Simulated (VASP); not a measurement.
A cell of NbN (rock salt) near equilibrium:

```
CELL_PARAMETERS angstrom
      0.00000     2.20923     2.20923
      2.20923     0.00000     2.20923
      2.20923     2.20923     0.00000
ATOMIC_POSITIONS crystal
  Nb 0.00000 0.00000 0.00000
  N  0.50000 0.50000 0.50000
```

Level of theory: PBE GGA, VASP's PBE PAW potentials (set 64) (plane waves; VASP).

```tsv
run	ΔE (meV/atom)	σxx	σyy	σzz	largest shear component, with its sign (GPa)
as it is	0.0	-0.06	-0.06	-0.06	0.00
after one change	41.0	5.83	5.83	33.39	0.00
```
Stress is in GPa, positive when the cell is compressed.

Question: Which change was made?
A) biaxial strain of +3.0 % in the yz plane
B) isotropic strain of +3.0 %
C) uniaxial strain of -4.0 % along z

Answer: C, uniaxial strain of -4.0 % along z

The compound is NbN in the rock salt structure, the cubic δ form, which competes with hexagonal ones. VASP warned that the highest band is occupied, so more bands are needed.
